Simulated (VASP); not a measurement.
```
BP
1.0
    0.00000     2.27315     2.27315
    2.27315     0.00000     2.27315
    2.27315     2.27315     0.00000
B P
1 1
Direct
  0.02200   0.97800   0.02200
  0.25000   0.25000   0.25000
```

Computed with PBE GGA, VASP's PBE PAW potentials (set 64) (plane waves; VASP 6.6.1). Numerical set-up: 600 eV cut-off, 10×10×10 Γ-centred mesh, Gaussian smearing of 0.050 eV, potentials B P.

### Question
Predict the energy per atom (σ→0), largest force.

### Answer

```json
{
 "energy per atom (σ→0)": "-6.419 eV/atom",
 "largest_force": "1.862 eV/Å"
}
```

The absolute energy has meaning only against runs of the same code, potentials and settings.

The compound is BP in the zinc blende structure. This cell was strained or had an atom moved on purpose.
